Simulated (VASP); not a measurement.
All values below come from PBE GGA with spin-orbit coupling, VASP's PBE PAW potentials (set 64) (plane waves; VASP 6.6.1).

Input for VASP

### POSCAR
```
GaSe
1.0
  3.8140680000   0.0000000000   0.0000000000
 -1.9070340000   3.3030800000   0.0000000000
  0.0000000000   0.0000000000  16.7073920000
Ga Se
4 4
Cartesian
 -0.0000019070   2.2020544344   2.9428400269
  1.9070359070   1.1010255656  13.7645519731
  1.9070359070   1.1010255656  11.2965360269
 -0.0000019070   2.2020544344   5.4108559731
 -0.0000019070   2.2020544344  10.1268515130
  1.9070359070   1.1010255656   6.5805404870
  1.9070359070   1.1010255656   1.7731555130
 -0.0000019070   2.2020544344  14.9342364870
```

### INCAR
```
ALGO=Normal   ! blocked Davidson
GGA_COMPAT=.False.
NELM=100   ! most electronic steps
LASPH=.True.   ! aspherical one-centre terms
ENCUT=300
LORBIT=11   ! lm-projected
MAGMOM=24*0.0
LNONCOLLINEAR=.True.
PREC=Accurate
SIGMA=0.01
GGA=PE
ISIF=2   ! forces and stress, cell fixed
SYSTEM=GaSe
LCHARG=.False.
LSORBIT=.True.
LREAL=.False.
LWAVE=.False.
EDIFF=1E-6   ! SCF stop (eV)
LMAXMIX=4   ! l cut-off of mixed one-centre charges
ISMEAR=0   ! Gaussian
```

File KPOINTS:
```
Automatic mesh
0
Gamma
5 5 1
0 0 0
```

POTCAR, in this order: Ga_d Se (PBE.64 set). Program: vasp_ncl.

Output of the run:

File OUTCAR:
```
 ion  position               nearest neighbor table
   1  0.333  0.667  0.176-   4 2.47   7 2.49   7 2.49   7 2.49
   2  0.667  0.333  0.824-   3 2.47   8 2.49   8 2.49   8 2.49
   3  0.667  0.333  0.676-   2 2.47   5 2.49   5 2.49   5 2.49
   4  0.333  0.667  0.324-   1 2.47   6 2.49   6 2.49   6 2.49
   5  0.333  0.667  0.606-   3 2.49   3 2.49   3 2.49
   6  0.667  0.333  0.394-   4 2.49   4 2.49   4 2.49
   7  0.667  0.333  0.106-   1 2.49   1 2.49   1 2.49
   8  0.333  0.667  0.894-   2 2.49   2 2.49   2 2.49
  LATTYP: Found a hexagonal cell.
 ALAT       =     3.8140680000
 C/A-ratio  =     4.3804651621
 Subroutine PRICEL returns:
 Original cell was already a primitive cell.
 Subroutine GETGRP returns: Found 24 space group operations
The static configuration has the point symmetry D_3d.
 The point group associated with its full space group is D_6h.
The dynamic configuration has the point symmetry D_3d.
The overall configuration has the point symmetry D_3d.
 Subroutine INISYM returns: Found 24 space group operations
 Subroutine IBZKPT returns following result:
 Found      5 irreducible k-points:

 Following reciprocal coordinates:
            Coordinates               Weight
  0.000000  0.000000  0.000000      1.000000
  0.200000 -0.000000  0.000000      6.000000
  0.400000 -0.000000  0.000000      6.000000
  0.200000  0.200000  0.000000      6.000000
  0.400000  0.200000  0.000000      6.000000
   k-points           NKPTS =      5   k-points in BZ     NKDIM =      5   number of bands    NBANDS=     90
   number of dos      NEDOS =    301   number of ions     NIONS =      8
   total plane-waves  NPLWV =  55296
   dimension x,y,z NGX =    24 NGY =   24 NGZ =   96
   dimension x,y,z NGXF=    48 NGYF=   48 NGZF=  192
   ions per type =               4   4
   PREC   = accura    normal or accurate (medium, high low for compatibility)
   ISTART =      0    job   : 0-new  1-cont  2-samecut
   ICHARG =      2    charge: 1-file 2-atom 10-const
   ISPIN  =      1    spin polarized calculation?
...
```

OSZICAR:
```
       N       E                     dE             d eps       ncg     rms          rms(c)
DAV:   1     0.686645475516E+03    0.68665E+03   -0.24579E+04   940   0.166E+03
DAV:   2     0.957727406942E+02   -0.59087E+03   -0.57443E+03  1028   0.476E+02
DAV:   3    -0.187816639700E+02   -0.11455E+03   -0.10999E+03  1072   0.165E+02
DAV:   4    -0.304106820356E+02   -0.11629E+02   -0.11471E+02  1128   0.531E+01
DAV:   5    -0.308704123225E+02   -0.45973E+00   -0.45793E+00  1200   0.107E+01    0.736E+00
DAV:   6    -0.304106891603E+02    0.45972E+00   -0.84959E-01  1344   0.134E+01    0.446E+00
DAV:   7    -0.303542611001E+02    0.56428E-01   -0.71218E-01  1040   0.429E+00    0.113E+00
DAV:   8    -0.303589133963E+02   -0.46523E-02   -0.10718E-01  1064   0.313E+00    0.601E-01
DAV:   9    -0.303604672006E+02   -0.15538E-02   -0.15462E-02  1320   0.619E-01    0.184E-01
DAV:  10    -0.303610479939E+02   -0.58079E-03   -0.32689E-03  1152   0.571E-01    0.931E-02
DAV:  11    -0.303611918035E+02   -0.14381E-03   -0.95198E-04  1032   0.205E-01    0.417E-02
DAV:  12    -0.303613330889E+02   -0.14129E-03   -0.20950E-04  1216   0.885E-02    0.333E-02
DAV:  13    -0.303613577359E+02   -0.24647E-04   -0.46746E-05  1032   0.304E-02    0.124E-02
DAV:  14    -0.303613584688E+02   -0.73288E-06   -0.43589E-06   936   0.128E-02
   1 F= -.30361358E+02 E0= -.30361358E+02  d E =-.304162E-29  mag=     0.0000     0.0000    -0.0000
```

### OUTCAR
```
------------------------ aborting loop because EDIFF is reached ----------------------------------------
  FORCE on cell =-STRESS in cart. coord.  units (eV):
  Direction    XX          YY          ZZ          XY          YZ          ZX
  --------------------------------------------------------------------------------------
  Total        0.6710393      0.6710394      0.7251875      0.0000000      0.0000000      0.0000000
  in kB        5.1078998      5.1079005      5.5200713      0.0000000      0.0000000      0.0000000
  external PRESSURE =       5.2452905 kB  Pullay stress =       0.0000000 kB
  volume of cell :      210.48
      direct lattice vectors                 reciprocal lattice vectors
     3.814068000  0.000000000  0.000000000     0.262187250  0.151373869  0.000000000
    -1.907034000  3.303080000  0.000000000     0.000000000  0.302747738  0.000000000
     0.000000000  0.000000000 16.707392000     0.000000000  0.000000000  0.059853746
  FREE ENERGIE OF THE ION-ELECTRON SYSTEM (eV)
  ---------------------------------------------------
  free  energy   TOTEN  =       -30.3613584688 eV

  energy  without entropy=      -30.3613584688  energy(sigma->0) =      -30.36135847

 total charge

# of ion       s       p       d       tot
------------------------------------------
    1        0.896   0.713   9.986  11.595
    2        0.896   0.713   9.986  11.595
    3        0.896   0.713   9.986  11.595
    4        0.896   0.713   9.986  11.595
    5        1.468   2.346   0.028   3.841
    6        1.468   2.346   0.028   3.841
    7        1.468   2.346   0.028   3.841
    8        1.468   2.346   0.028   3.841
--------------------------------------------------
tot          9.453  12.236  40.054  61.743

 magnetization (x)

# of ion       s       p       d       tot
------------------------------------------
    1       -0.000   0.000  -0.000   0.000
    2        0.000   0.000   0.000   0.000
    3        0.000  -0.000   0.000  -0.000
    4        0.000  -0.000   0.000  -0.000
    5        0.000  -0.000   0.000  -0.000
    6        0.000  -0.000  -0.000  -0.000
    7       -0.000   0.000  -0.000   0.000
    8       -0.000   0.000   0.000   0.000
--------------------------------------------------
tot         -0.000   0.000   0.000   0.000

 magnetization (y)

# of ion       s       p       d       tot
------------------------------------------
    1        0.000   0.000   0.000   0.000
    2        0.000   0.000   0.000   0.000
    3        0.000   0.000  -0.000   0.000
    4        0.000   0.000  -0.000   0.000
    5        0.000  -0.000   0.000  -0.000
    6        0.000   0.000   0.000   0.000
    7        0.000   0.000  -0.000   0.000
    8        0.000   0.000   0.000   0.000
--------------------------------------------------
tot          0.000  -0.000  -0.000  -0.000

 magnetization (z)

# of ion       s       p       d       tot
------------------------------------------
    1        0.000   0.000   0.000   0.000
    2        0.000   0.000   0.000   0.000
    3        0.000   0.000   0.000   0.000
    4        0.000   0.000   0.000   0.000
    5        0.000   0.000   0.000   0.000
    6        0.000   0.000   0.000   0.000
    7        0.000   0.000   0.000   0.000
    8        0.000   0.000   0.000   0.000
--------------------------------------------------
tot          0.000   0.000   0.000   0.000

 Ion:    1  E_soc:     -0.0114186

 Ion:    2  E_soc:     -0.0114186

 Ion:    3  E_soc:     -0.0114186

 Ion:    4  E_soc:     -0.0114186

 Ion:    5  E_soc:     -0.0384895

 Ion:    6  E_soc:     -0.0384895

 Ion:    7  E_soc:     -0.0384895

 Ion:    8  E_soc:     -0.0384895
```
(Selected blocks of OUTCAR.)

At this cut-off the stress carries a Pulay error, which pulls relaxed volumes low.

The structure comes from a computed database's GaSe entry. The cell was not relaxed at this level. The run is one of a series of settings (GGA_COMPAT = .FALSE., LNONCOLLINEAR = .TRUE., LSORBIT = .TRUE., MAGMOM = 0.0 0.0 0.0 0.0 0.0 0.0 0.0 0.0 0.0 0.0 0.0 0.0 0.0 0.0 0.0 0.0 0.0 0.0 0.0 0.0 0.0 0.0 0.0 0.0, program vasp_ncl against the base run), some of them coarse on purpose.
